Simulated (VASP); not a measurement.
OSZICAR of a VASP run on SrTe (rock salt):

File OSZICAR:
```
       N       E                     dE             d eps       ncg     rms          rms(c)
DAV:   1     0.697554164514E+02    0.69755E+02   -0.71625E+03   384   0.113E+03
DAV:   2    -0.365849311713E+01   -0.73414E+02   -0.68610E+02   468   0.203E+02
DAV:   3    -0.719401307862E+01   -0.35355E+01   -0.34810E+01   496   0.418E+01
DAV:   4    -0.735384845431E+01   -0.15984E+00   -0.15968E+00   576   0.840E+00
DAV:   5    -0.735761558417E+01   -0.37671E-02   -0.37669E-02   512   0.109E+00    0.274E+01
DAV:   6    -0.729158924175E+01    0.66026E-01   -0.86204E-02   472   0.215E+00    0.163E+01
DAV:   7    -0.728500534997E+01    0.65839E-02   -0.11328E-01   480   0.278E+00    0.715E-01
DAV:   8    -0.728453343456E+01    0.47192E-03   -0.11173E-02   468   0.644E-01    0.248E-01
DAV:   9    -0.728470703623E+01   -0.17360E-03   -0.51620E-04   488   0.195E-01    0.839E-02
DAV:  10    -0.728476077396E+01   -0.53738E-04   -0.61992E-05   544   0.550E-02    0.191E-02
DAV:  11    -0.728477146969E+01   -0.10696E-04   -0.11370E-05   484   0.280E-02    0.945E-03
DAV:  12    -0.728477130115E+01    0.16854E-06   -0.60041E-07   612   0.535E-03    0.494E-03
DAV:  13    -0.728477105948E+01    0.24167E-06   -0.91993E-08   388   0.246E-03    0.303E-03
DAV:  14    -0.728477098517E+01    0.74311E-07   -0.12439E-08   308   0.102E-03
   1 F= -.37735976E+00 E0= -.37735976E+00  d E =-.377360E+00
```

Question: Which electronic solver shows in the log?

Answer: It is blocked Davidson (ALGO = Normal, or the opening steps of other solvers). The INCAR had ALGO = Normal.

Question: Can the final energy be trusted as converged?

Answer: The run converged. It stopped with EDIFF = 1E-7, NELM = 100, NSW = 40 and EDIFFG = -0.01 after 1 ionic step (PBE GGA, plane waves, VASP's PBE PAW potentials (set 64)).

The compound is SrTe in the rock salt structure. It was relaxed first under an external pressure of 20 GPa, and this run keeps that pressure (PSTRESS = 200). F in the last line is therefore the enthalpy, with the pressure–volume term included, while the energy itself is the -7.2848 eV of the last electronic step.
